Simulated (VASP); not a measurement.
Input:

```cif
data_FeNi3
_chemical_formula_sum 'Fe1 Ni3'
_space_group_name_H-M_alt 'P 1'
_space_group_IT_number 1
_cell_length_a 3.54025
_cell_length_b 3.54025
_cell_length_c 3.54025
_cell_angle_alpha 90.000
_cell_angle_beta 90.000
_cell_angle_gamma 90.000
loop_
_space_group_symop_operation_xyz
  'x, y, z'
loop_
_atom_site_label
_atom_site_type_symbol
_atom_site_fract_x
_atom_site_fract_y
_atom_site_fract_z
_atom_site_occupancy
Fe1 Fe 0.00000 0.00000 0.00000 1
Ni1 Ni 0.00000 0.50000 0.50000 1
Ni2 Ni 0.50000 0.00000 0.50000 1
Ni3 Ni 0.50000 0.50000 0.00000 1
```
Starting moments (μB, in the order of the record's atoms Fe Ni Ni Ni): 2.9 0.6 0.6 0.6.

These are PBE GGA, VASP's PBE PAW potentials (set 64) (plane waves; VASP) values and carry that method's errors. Numerical set-up: 480 eV cut-off, 8×8×8 Γ-centred mesh, first-order Methfessel-Paxton smearing of 0.10 eV, potentials Fe Ni.

Each relaxation starts from this cell; other phases were not tried. The cell is not at zero pressure in this set-up: it is already compressed at 0.56 GPa, and the volume changes count from there.

**Question.** The cell is relaxed at 1 GPa. What happens?

**Answer.** The volume per atom goes from 11.09 to 11.07 Å³ (-0.2 %), and the cell becomes a = b = c = 3.537 Å, α = β = γ = 90.00°, space group Pm-3m.

**Question.** The cell is relaxed at 20 GPa. What happens?

**Answer.** The volume per atom goes from 11.09 to 10.21 Å³ (-8.0 %), and the cell becomes a = 3.443 Å, b = 3.443 Å, c = 3.443 Å, α = 90.00°, β = 90.00°, γ = 90.00°, space group Pm-3m.

Failed runs are left out, and for metals the shear rows, which the mesh's noise covers.

The compound is Ni3Fe in the L1_2 structure. The spin order is the one that the start imposed; others were not tried in this run.
